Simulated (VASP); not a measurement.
Here is the system:

```
AlTi
1.0
    2.87982     0.00000     0.00000
    0.00000     2.82335     0.00000
    0.00000     0.00000     4.05982
Ti Al
1 1
Cartesian
  0.00000   0.00000   0.00000
  1.43991   1.41167   2.02991
```

Level of theory: PBE GGA, VASP's PBE PAW potentials (set 64) (plane waves; VASP). Settings: 480 eV cut-off, 12×12×8 Γ-centred mesh, first-order Methfessel-Paxton smearing of 0.10 eV, potentials Ti_sv Al.

**Question.** Predict the energy per atom (σ→0), pressure, band gap (on the k-mesh) with the smallest direct gap where there is one.

**Answer.** 
The band gap (on the k-mesh) comes out as none (metal, semimetal or under 0.01 eV). The energy per atom (σ→0) is -6.194 eV/atom and the pressure is -1.92 GPa.

Total energies compare only between runs with the same potentials, cut-off and functional.

The compound is TiAl in the L1_0 structure. This cell was strained or had an atom moved on purpose. The electron count is odd and the run is not spin-polarised, which forces a metal.
